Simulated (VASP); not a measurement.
Method: PBE GGA, VASP's PBE PAW potentials (set 64) (plane waves; VASP 6.6.1).

VASP input:

File KPOINTS:
```
Automatic mesh
0
Gamma
1 1 1
0 0 0
```

**INCAR**
```
# general
SYSTEM  = VC31Si31
PREC    = Normal
ENCUT   = 400
LREAL   = Auto
LASPH   = .TRUE.
ISYM    = 0
NELECT  = 262.0

# electronic loop
EDIFF   = 1E-5
NELM    = 100
NELMIN  = 4
ALGO    = Fast
LMAXMIX = 4

# smearing
ISMEAR  = 0
SIGMA   = 0.05

# functional
GGA     = PE

# spin
ISPIN   = 2
MAGMOM  = 63*0.0317
NUPDOWN = 2

# ions
IBRION  = 2
NSW     = 70
ISIF    = 2
EDIFFG  = -0.03

# output
LWAVE   = .TRUE.
LCHARG  = .FALSE.
LORBIT  = 10
```

**POSCAR**
```
VC31Si31
1.0
  8.7583314357   0.0000000000   0.0000000000
  0.0000000000   8.7583314357   0.0000000000
  0.0000000000   0.0000000000   8.7583314357
Si C V
31 31 1
Cartesian
  4.3791657179   0.0000000000   0.0000000000
  6.5687485768   2.1895828589   0.0000000000
  6.5687485768   0.0000000000   2.1895828589
  0.0000000000   0.0000000000   0.0000000000
  2.1895828589   2.1895828589   0.0000000000
  4.3791657179   4.3791657179   0.0000000000
  6.5687485768   6.5687485768   0.0000000000
  2.1895828589   0.0000000000   2.1895828589
  4.3774666016   2.2353538990   2.2299237335
  6.5693266266   4.4113788609   2.2224966685
  4.3791657179   0.0000000000   4.3791657179
  6.5421144909   2.2012314397   4.4245251164
  6.5687485768   0.0000000000   6.5687485768
  0.0000000000   4.3791657179   0.0000000000
  2.1895828589   6.5687485768   0.0000000000
  0.0000000000   2.1895828589   2.1895828589
  2.1895828589   4.3791657179   2.1895828589
  4.3791657179   6.5687485768   2.1895828589
  0.0000000000   0.0000000000   4.3791657179
  2.1895828589   2.1895828589   4.3791657179
  6.5687485768   6.5687485768   4.3791657179
  2.1895828589   0.0000000000   6.5687485768
  4.3791657179   2.1895828589   6.5687485768
  6.5687485768   4.3791657179   6.5687485768
  0.0000000000   6.5687485768   2.1895828589
  0.0000000000   4.3791657179   4.3791657179
  2.1895828589   6.5687485768   4.3791657179
  0.0000000000   2.1895828589   6.5687485768
  2.1895828589   4.3791657179   6.5687485768
  4.3791657179   6.5687485768   6.5687485768
  0.0000000000   6.5687485768   6.5687485768
  5.4521051104   1.0667735272   1.1134992254
  7.6546940915   3.2343992492   1.1333631211
  7.7115969708   1.1294481470   3.2406877312
  1.0947914295   1.0947914295   1.0947914295
  3.2689596251   3.3215183720   1.0876183560
  5.4836351035   5.4367692720   1.0523573137
  7.6635400062   7.6635400062   1.0947914295
  3.2583182524   1.0953957543   3.2740044240
  7.6366081371   5.4316806815   3.2809322641
  5.5159358299   1.0575334875   5.5157781799
  7.6389466116   3.2793820395   5.5214185454
  7.6635400062   1.0947914295   7.6635400062
  1.0947914295   5.4739571473   1.0947914295
  3.2843742884   7.6635400062   1.0947914295
  1.0947914295   3.2843742884   3.2843742884
  3.2388397233   5.4657943824   3.3223679302
  5.4739571473   7.6635400062   3.2843742884
  1.0947914295   1.0947914295   5.4739571473
  3.2947704278   3.2427459391   5.5196143291
  5.4879617193   5.4656192158   5.4867355529
  7.6635400062   7.6635400062   5.4739571473
  3.2843742884   1.0947914295   7.6635400062
  5.4739571473   3.2843742884   7.6635400062
  7.6635400062   5.4739571473   7.6635400062
  1.0947914295   7.6635400062   3.2843742884
  1.0947914295   5.4739571473   5.4739571473
  3.2843742884   7.6635400062   5.4739571473
  1.0947914295   3.2843742884   7.6635400062
  3.2843742884   5.4739571473   7.6635400062
  5.4739571473   7.6635400062   7.6635400062
  1.0947914295   7.6635400062   7.6635400062
  4.4188497176   4.3850250416   4.3572698893
```

POTCAR, in this order: Si C V_sv (PBE.64 set). Program: vasp_gam.

The cell is charged, with a uniform compensating background. The supercell is sampled at Γ alone, which is coarse: total energies, pressure and levels can be off, energies of defects by several tenths of an eV.

Task: With the cell moment held at 2 μB by NUPDOWN, what does the run give for the energy per atom (σ→0)?

Result: 
```json
{
  "energy per atom (σ→0)": "-7.296 eV/atom"
}
```

**OSZICAR**
```
...
  13 F= -.45961945E+03 E0= -.45961785E+03  d E =-.145454E-02  mag=     2.0000
       N       E                     dE             d eps       ncg     rms          rms(c)
DAV:   1    -0.459618967794E+03    0.47878E-03   -0.15435E-01   720   0.136E+00    0.116E-01
RMM:   2    -0.459619766589E+03   -0.79880E-03   -0.90246E-03   656   0.202E-01    0.563E-02
RMM:   3    -0.459619849750E+03   -0.83160E-04   -0.98177E-04   663   0.646E-02    0.616E-02
RMM:   4    -0.459619848504E+03    0.12460E-05   -0.16615E-04   670   0.293E-02    0.407E-02
RMM:   5    -0.459619839866E+03    0.86376E-05   -0.42091E-05   475   0.153E-02
  14 F= -.45961984E+03 E0= -.45961823E+03  d E =-.393317E-03  mag=     2.0000
```

The cell is a supercell with a defect, built from SiC (zinc blende): V_Si-vac_C, charge -1.
